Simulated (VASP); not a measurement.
Input of a VASP 6.6.1 run:

The input INCAR:

```
SYSTEM = Si
ALGO = Normal
EDIFF = 1E-6
EDIFFG = -0.005
ENCUT = 600
GGA = PE
IBRION = 2
ISIF = 3
ISMEAR = -1
LASPH = .TRUE.
LCHARG = .FALSE.
LREAL = .FALSE.
LWAVE = .FALSE.
NELM = 60
NSW = 32
PREC = Accurate
PSTRESS = 130.0
SIGMA = 0.08
```

KPOINTS

```
k-points
0
G
  15 15 15
  0 0 0
```

Contents of POSCAR:

```
Si
1.0
    2.4459886566      0.0000000000      0.0000000000
    0.0000000000      2.4459886566      0.0000000000
    0.0000000000      0.0000000000      2.4459886566
Si
1
Direct
    0.0000000000      0.0000000000      0.0000000000
```

Potentials or basis: VASP PAW PBE potentials, release 64 (Si).

Command:

```console
$ cat potpaw_PBE.64/Si/POTCAR > POTCAR
$ mpirun -np 1 vasp_std > vasp.out
```

**Question.** Estimate the band gap on the k mesh.

**Answer.** Zero (band 2 reaches 17.04 eV, above the bottom of band 3 at 7.29 eV).

**Question.** Estimate the relaxed volume.

**Answer.** 14.62 Å³/atom.

**Question.** Estimate the space group after relaxing (to 0.05 Å).

**Answer.** Pm-3m (No. 221).

**Question.** Predict the relaxed cell.

**Answer.** a = 2.445 Å, b = 2.445 Å, c = 2.445 Å, α = 90.00°, β = 90.00°, γ = 90.00°.

Final structure:
```
Si
1.0
     2.44524    0.00000    0.00000
     0.00000    2.44524    0.00000
     0.00000    0.00000    2.44524
Si
1
Direct
  0.00000 0.00000 0.00000
```

Caveat: the cell is relaxed towards a set pressure, so the enthalpy falls and the energy may rise.

The PBE cell relaxation behind this needed 7.4 s of wall time on one MPI rank of Intel Xeon Platinum 8488C (Sapphire Rapids). The host was shared with other jobs.
